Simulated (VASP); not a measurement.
Data:

```
Te
1.0
    2.15890    -3.73932     0.00000
    2.15890     3.73932     0.00000
    0.00000     0.00000     5.95492
Te
3
Direct
  0.00000   0.28428   0.66667
  0.71572   0.71572   0.00000
  0.28428   0.00000   0.33333
```

Calculation: PBEsol GGA, VASP's PBE PAW potentials (set 64) (plane waves; VASP). Settings: 500 eV cut-off, 6×6×4 Γ-centred mesh, Gaussian smearing of 0.050 eV, potentials Te.

Energy and stress use the plane-wave basis of the starting cell.

### Question
The ions, cell shape and volume at an external pressure of 5.0 GPa are relaxed. What does this cell relax into?

### Answer

```
Te
1.0
    2.04216    -3.53712     0.00000
    2.04216     3.53712     0.00000
    0.00000     0.00000     5.98991
Te
3
Direct
  0.00000   0.29887   0.66667
  0.70113   0.70113   0.00000
  0.29887   0.00000   0.33333
```
Space group P3_121 (152), at a tolerance of 0.03 Å.

### Question
How do energy and volume change from the first to the last step?

### Answer
The energy (σ→0) changes by +45.1 meV/atom and the volume by -10.0 %, in 10 ionic steps.

| step | E(σ→0) (eV) | max force (eV/Å) | pressure (GPa) | volume (Å³) |
|---|---|---|---|---|
| 1 | -10.5688 | 0.022 | 0.08 | 96.15 |
| 2 | -10.1594 | 0.654 | 11.39 | 83.10 |
| 3 | -10.4690 | 0.284 | 4.93 | 89.32 |
| 4 | -10.4649 | 0.291 | 5.05 | 89.19 |
| 5 | -10.4630 | 0.219 | 5.08 | 88.43 |
| 6 | -10.4175 | 0.072 | 5.38 | 86.09 |
| 7 | -10.4547 | 0.006 | 4.22 | 87.31 |
| 8 | -10.4343 | 0.044 | 4.88 | 86.60 |
| 9 | -10.4342 | 0.027 | 4.93 | 86.57 |
| 10 | -10.4334 | 0.011 | 4.98 | 86.53 |

The compound is Te in the trig structure. This run relaxes it under an external pressure of 5 GPa. Symmetry was kept, so distortions that lower it aren't found.
